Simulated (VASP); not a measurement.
Here is the system:

```
CELL_PARAMETERS angstrom
      3.99684     0.00000     0.00000
     -1.99842     3.46136     0.00000
      0.00000     0.00000     6.56955
ATOMIC_POSITIONS crystal
  Zn 0.33333 0.66667 0.00052
  Zn 0.66667 0.33333 0.50052
  Se 0.33333 0.66667 0.37448
  Se 0.66667 0.33333 0.87448
```

Level of theory: PBEsol GGA, VASP's PBE PAW potentials (set 64) (plane waves; VASP). Run with 300 eV cut-off, 7×7×4 Γ-centred mesh, Fermi-Dirac smearing of 0.020 eV, potentials Zn Se.

Question: Give the energies of bands 8 to 21 at the high-symmetry points, in eV from the valence-band maximum.

Answer: 
```csv
band,Γ,M,K,A,L,H
8,-6.22,-6.28,-6.25,-6.53,-6.30,-6.26
9,-6.22,-6.18,-6.22,-6.19,-6.17,-6.22
10,-6.17,-6.14,-6.20,-6.19,-6.17,-6.22
11,-6.17,-6.06,-6.00,-6.19,-6.03,-5.94
12,-6.04,-6.03,-6.00,-6.19,-6.03,-5.94
13,-5.34,-5.01,-4.50,-3.14,-5.01,-4.89
14,-0.91,-4.30,-4.50,-3.14,-5.01,-4.89
15,-0.91,-3.31,-3.80,-0.48,-1.69,-3.07
16,-0.10,-2.22,-2.37,-0.48,-1.69,-3.07
17,0.00,-1.75,-2.37,-0.48,-1.63,-1.37
18,0.00,-0.90,-2.15,-0.48,-1.63,-1.37
19,1.22,2.98,3.73,2.72,2.80,3.67
20,2.25,3.48,5.41,2.72,2.80,3.67
21,5.62,4.68,5.41,6.13,4.57,5.85
```

The gap is direct, 1.21 eV, from the valence maximum at Γ to the conduction minimum at Γ.

The structure comes from a computed database's ZnSe entry (P6_3mc); how it stands against other phases isn't given here. The cell was not relaxed at this level.
